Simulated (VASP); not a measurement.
# BaHg (Fm-3m) in VASP: a series of runs

The runs below take BaHg through relaxation of cell and atoms, with r2SCAN.

Everything below comes from runs of VASP 6.6.1. Logs are shortened: lines on timing, memory, paths and dates and some standing lists are left out, and cuts for length are marked.

### 1 Starting point

The structure is cubic, space group Fm-3m (No. 225). The conventional cell has a = 6.800 Å, b = 6.800 Å, c = 6.800 Å, α = 90.00°, β = 90.00°, γ = 90.00°. Ba (site symmetry m-3m) is surrounded by 6 Hg at 3.40 Å. Hg (site symmetry m-3m) has 6 Ba at 3.40 Å as nearest neighbours.

The cell was built by a generator and needn't be a form met in nature.

### 2 Relaxation of cell and atoms, r2SCAN, target pressure 10 GPa, at which the enthalpy is minimised

The input, POSCAR:

```
BaHg
1.0
    0.0000000000      3.4000000000      3.4000000000
    3.4000000000      0.0000000000      3.4000000000
    3.4000000000      3.4000000000      0.0000000000
Ba Hg
1 1
Direct
    0.0000000000      0.0000000000      0.0000000000
    0.5000000000      0.5000000000      0.5000000000
```

The input, INCAR.step1:

```
SYSTEM = BaHg
ALGO = Normal
EDIFF = 1E-4
ENCUT = 600
GGA = PE
ISMEAR = -1
LASPH = .True.
LCHARG = .False.
LREAL = .False.
LWAVE = .True.
NELM = 60
PREC = Accurate
SIGMA = 0.05
```

The input, INCAR.step2:

```
SYSTEM = BaHg
ALGO = Normal
EDIFF = 1E-7
EDIFFG = -0.03
ENCUT = 600
IBRION = 2
ISIF = 3
ISMEAR = -1
ISTART = 1
LASPH = .True.
LCHARG = .False.
LMIXTAU = .True.
LREAL = .False.
LWAVE = .False.
METAGGA = R2SCAN
NELM = 60
NSW = 80
PREC = Accurate
PSTRESS = 100.0
SIGMA = 0.05
```

The input, KPOINTS:

```
k-points
0
Gamma
  5 5 5
  0 0 0
```

Potentials or basis: VASP PAW PBE potentials, release 64 (Ba_sv, Hg).

Run with:

```sh
cat potpaw_PBE.64/Ba_sv/POTCAR potpaw_PBE.64/Hg/POTCAR > POTCAR
cp INCAR.step1 INCAR
mpirun -np 1 vasp_std > vasp.out
cp INCAR.step2 INCAR
mpirun -np 1 vasp_std > vasp.out
```

OUTCAR:

```text
SYSTEM = BaHg
   EDIFF = 1E-7
   EDIFFG = -0.03
   ENCUT = 600
   IBRION = 2
   ISIF = 3
   ISMEAR = -1
   ISTART = 1
   LASPH = .True.
   LREAL = .False.
   METAGGA = R2SCAN
   NELM = 60
   NSW = 80
   PREC = Accurate
   PSTRESS = 100.0

 ion  position               nearest neighbor table
   1  0.000  0.000  0.000-   2 3.40   2 3.40   2 3.40   2 3.40   2 3.40   2 3.40
   2  0.500  0.500  0.500-   1 3.40   1 3.40   1 3.40   1 3.40   1 3.40   1 3.40

  LATTYP: Found a face centered cubic cell.
 ALAT       =     6.8000000000

  Lattice vectors:

 A1 = (   0.0000000000,   3.4000000000,   3.4000000000)
 A2 = (   3.4000000000,   0.0000000000,   3.4000000000)
 A3 = (   3.4000000000,   3.4000000000,   0.0000000000)

Analysis of symmetry for initial positions (statically):
=====================================================================
 Subroutine PRICEL returns:
 Original cell was already a primitive cell.

 Routine SETGRP: Setting up the symmetry group for a
 face centered cubic supercell.

 Subroutine GETGRP returns: Found 48 space group operations
 (whereof 48 operations were pure point group operations)
 out of a pool of 48 trial point group operations.

The static configuration has the point symmetry O_h .

Analysis of symmetry for dynamics (positions and initial velocities):
=====================================================================
 Subroutine PRICEL returns:
 Original cell was already a primitive cell.

 Routine SETGRP: Setting up the symmetry group for a
 face centered cubic supercell.

 Subroutine GETGRP returns: Found 48 space group operations
 (whereof 48 operations were pure point group operations)
 out of a pool of 48 trial point group operations.

The dynamic configuration has the point symmetry O_h .

 Subroutine INISYM returns: Found 48 space group operations
 (whereof 48 operations are pure point group operations),
 and found     1 'primitive' translations

----------------------------------------------------------------------------------------

                                     Primitive cell

  volume of cell :      78.6080

  direct lattice vectors                    reciprocal lattice vectors
     0.000000000  3.400000000  3.400000000    -0.147058824  0.147058824  0.147058824
     3.400000000  0.000000000  3.400000000     0.147058824 -0.147058824  0.147058824
     3.400000000  3.400000000  0.000000000     0.147058824  0.147058824 -0.147058824

  length of vectors
     4.808326112  4.808326112  4.808326112     0.254713354  0.254713354  0.254713354

  position of ions in fractional coordinates (direct lattice)
     0.000000000  0.000000000  0.000000000
     0.500000000  0.500000000  0.500000000

  ion indices of the primitive-cell ions
   primitive index   ion index
                 1           1
                 2           2

----------------------------------------------------------------------------------------

 KPOINTS: k-points

Automatic generation of k-mesh.
 Grid dimensions read from file:
 generate k-points for:    5    5    5

 Generating k-lattice:

  Cartesian coordinates                     Fractional coordinates (reciprocal lattice)
    -0.029411765  0.029411765  0.029411765     0.200000000  0.000000000  0.000000000
     0.029411765 -0.029411765  0.029411765     0.000000000  0.200000000  0.000000000
     0.029411765  0.029411765 -0.029411765     0.000000000  0.000000000  0.200000000

  Length of vectors
     0.050942671  0.050942671  0.050942671

  Shift w.r.t. Gamma in fractional coordinates (k-lattice)
     0.000000000  0.000000000  0.000000000

 Subroutine IBZKPT returns following result:
 ===========================================

 Found     10 irreducible k-points:

 Following reciprocal coordinates:
            Coordinates               Weight
  0.000000  0.000000  0.000000      1.000000
  0.200000  0.000000  0.000000      8.000000
  0.400000  0.000000  0.000000      8.000000
  0.200000  0.200000  0.000000      6.000000
  0.400000  0.200000  0.000000     24.000000
 -0.400000  0.200000  0.000000     24.000000
 -0.200000  0.200000  0.000000     12.000000
  0.400000  0.400000  0.000000      6.000000
 -0.400000  0.400000  0.000000     12.000000
 -0.400000  0.400000  0.200000     24.000000
   k-points           NKPTS =     10   k-points in BZ     NKDIM =     10   number of bands    NBANDS=     15
   number of dos      NEDOS =    301   number of ions     NIONS =      2
   total plane-waves  NPLWV =  64000
   dimension x,y,z NGX =    40 NGY =   40 NGZ =   40
   dimension x,y,z NGXF=    80 NGYF=   80 NGZF=   80
   ions per type =               1   1
   NGX,Y,Z   is equivalent  to a cutoff of  13.83, 13.83, 13.83 a.u.
   NGXF,Y,Z  is equivalent  to a cutoff of  27.66, 27.66, 27.66 a.u.
 SYSTEM =  BaHg
   PREC   = accura    normal or accurate (medium, high low for compatibility)
   ISTART =      1    job   : 0-new  1-cont  2-samecut
   ICHARG =      0    charge: 1-file 2-atom 10-const
   ISPIN  =      1    spin polarized calculation?
   LNONCOLLINEAR =      F non collinear calculations
   LSORBIT =      F    spin-orbit coupling
   LASPH  =      T    aspherical Exc in radial PAW
   ENCUT  =  600.0 eV  44.10 Ry    6.64 a.u.   9.60  9.60  9.60*2*pi/ulx,y,z
   NELM   =     60;   NELMIN=  2; NELMDL=  0     # of ELM steps
   EDIFF  = 0.1E-06   stopping-criterion for ELM
   LREAL  =      F    real-space projection
   EDIFFG = -.3E-01   stopping-criterion for IOM
   NSW    =     80    number of steps for IOM
   IBRION =      2    ionic relax: 0-MD 1-quasi-New 2-CG
   NFREE  =      1    steps in history (QN), initial steepest desc. (CG)
   ISIF   =      3    stress and relaxation
   ISYM   =      2    0-nonsym 1-usesym 2-fastsym
   POTIM  = 0.5000    time-step for ionic-motion
   TEBEG  =    0.0;   TEEND  =   0.0 temperature during run
   PSTRESS=  100.0 pullay stress
   NELECT =      22.0000    total number of electrons
   NUPDOWN=      -1.0000    fix difference up-down
   EMIN   =  10.00;   EMAX   =-10.00  energy-range for DOS
   EFERMI =   0.00;   METHOD = LEGACY
   ISMEAR =    -1;   SIGMA  =   0.05  broadening in eV -4-tet -1-fermi 0-gaus
   EFERMI_NEDOS =   21; number of points for ismear=-14 and -15
   IALGO  =     38    algorithm
   IMIX   =      4    mixing-type and parameters
     AMIX     =   0.40;   BMIX     =  1.00
     AMIX_MAG =   1.60;   BMIX_MAG =  1.00
  volume/ion in A,a.u.               =      39.30       265.24
  Fermi-wavevector in a.u.,A,eV,Ry     =   1.070845  2.023605 15.601937  1.146710
  Thomas-Fermi vector in A             =   2.206568
   LORBIT       =      0    0 simple, 1 ext, 2 COOP (PROOUT), +10 PAW based schemes
   METAGGA = R2SCAN    functional components
   LHFCALC =     F    Hartree Fock is set to
   AEXX    =    0.0000 exact exchange contribution
   IVDW    =     0    specifies the selected vdW correction
   LEPSILON=     F    determine dielectric tensor
   LRPA    =     F    only Hartree local field effects (RPA)
 conjugate gradient relaxation of ions
 non-spin polarized calculation
  energy-cutoff  :      600.00
  volume of cell :       78.61
 maximum number of plane-waves:      2685
 NGX is ok and might be reduce to    40
   NGX = 19   NGY = 19   NGZ = 19

--------------------------------------- Ionic step        1  -------------------------------------------

 number of electron      21.9999999 magnetization

 Free energy of the ion-electron system (eV)
  ---------------------------------------------------
  ext. energy  EPLUGINS =         0.00000000
  ---------------------------------------------------
  free energy    TOTEN  =       -76.57467940 eV

  energy without entropy =      -76.54931809  energy(sigma->0) =      -76.56199875

------------------------ aborting loop because EDIFF is reached ----------------------------------------

  FORCE on cell =-STRESS in cart. coord.  units (eV):
  Direction    XX          YY          ZZ          XY          YZ          ZX
  --------------------------------------------------------------------------------------
  -------------------------------------------------------------------------------------
  Total        1.5017891      1.5017891      1.5017891      0.0000000     -0.0000000      0.0000000
  in kB       30.6092568     30.6092568     30.6092568      0.0000000     -0.0000000      0.0000000
  external PRESSURE =     -69.3907432 kB  Pullay stress =     100.0000000 kB
[... 23 lines left out ...]
  enthalpy is  TOTEN    =       -71.6683560750 eV   P V=        4.9063233219

--------------------------------------- Ionic step        2  -------------------------------------------

 number of electron      22.0000000 magnetization

 E-fermi :   4.0751     XC(G=0): -10.3781

 val. band max:        4.0678128580   @ k =   0.4000   0.0000   0.0000
 cond. band min:       4.1467882312   @ k =  -0.4000   0.2000   0.0000
 fundamental gap:      0.0789753732
 Fermi energy:         4.0751358335

 k-point     1 :       0.0000    0.0000    0.0000
  band No.  band energies     occupation
      1     -25.2906      2.00000
      2      -9.9801      2.00000
      3      -9.9801      2.00000
      4      -9.9801      2.00000
      5      -4.9923      2.00000
      6      -4.9923      2.00000
      7      -4.8298      2.00000
      8      -4.8298      2.00000
      9      -4.8298      2.00000
     10      -3.1996      2.00000
     11       6.5683      0.00000
     12       6.5683      0.00000
     13       6.5683      0.00000
     14       8.4595      0.00000
     15       8.4596      0.00000
[... 195 lines left out ...]
  enthalpy is  TOTEN    =       -71.8224720935 eV   P V=        3.7941213060

--------------------------------------- Ionic step        3  -------------------------------------------

 number of electron      22.0000001 magnetization

 Free energy of the ion-electron system (eV)
  ---------------------------------------------------
  ext. energy  EPLUGINS =         0.00000000
  ---------------------------------------------------
  free energy    TOTEN  =       -76.13966904 eV

  energy without entropy =      -76.10354592  energy(sigma->0) =      -76.12160748

 E-fermi :   3.4215     XC(G=0):  -9.9083

 val. band max:        3.3395646303   @ k =  -0.4000   0.4000   0.0000
 cond. band min:       3.4492679937   @ k =  -0.4000   0.4000   0.0000
 fundamental gap:      0.1097033634
 Fermi energy:         3.4215428751

 k-point     1 :       0.0000    0.0000    0.0000
  band No.  band energies     occupation
      1     -26.0210      2.00000
      2     -10.7312      2.00000
      3     -10.7312      2.00000
      4     -10.7312      2.00000
      5      -5.3098      2.00000
      6      -5.3098      2.00000
      7      -5.1665      2.00000
      8      -5.1665      2.00000
      9      -5.1665      2.00000
     10      -3.5972      2.00000
     11       5.8399      0.00000
     12       5.8399      0.00000
     13       5.8399      0.00000
     14       7.4986      0.00000
     15       7.4986      0.00000
[... 189 lines left out ...]
  FREE ENERGIE OF THE ION-ELECTRON SYSTEM (eV)
  ---------------------------------------------------
  free  energy   TOTEN  =       -76.1396690413 eV

  energy  without entropy=      -76.1035459225  energy(sigma->0) =      -76.12160748

  enthalpy is  TOTEN    =       -71.9413990525 eV   P V=        4.1982699889

 reached required accuracy - stopping structural energy minimisation
```

Wall time 3 min (1 thread of Intel Xeon Platinum 8488C (Sapphire Rapids), shared host); peak memory 0.27 GiB.

Results:

- Free energy: -76.1397 eV
- Relaxed volume: 33.63 Å³/atom
- Relaxed cell: a = 4.565 Å, b = 4.565 Å, c = 4.565 Å, α = 60.00°, β = 60.00°, γ = 60.00°
- Space group after relaxing (to 0.05 Å): Fm-3m (No. 225)
- Energy change on relaxing (the enthalpy is what falls): +217.5 meV/atom
- Ionic steps: 3
- Pressure after relaxing: 9.9 GPa
- Band gap on the k mesh: none (metal or under the smearing width)

Step by step:
```tsv
step	energy change (eV)	largest force (eV/Å)	pressure (GPa)	volume (Å³)
1	0.0000	0.0000	3.06	78.61
2	0.9581	0.0000	16.29	60.79
3	0.4350	0.0000	9.95	67.26
```

Final structure:
```
Ba Hg
1.0
     0.00000    3.22788    3.22788
     3.22788    0.00000    3.22788
     3.22788    3.22788    0.00000
Ba Hg
1 1
Direct
  0.00000 0.00000 0.00000
  0.50000 0.50000 0.50000
```

Caveat: the cell is relaxed towards a set pressure, so the enthalpy falls and the energy may rise; the PAW data sets were made with another functional, which shifts forces and pressure a little.

[end of part 1 of 2]
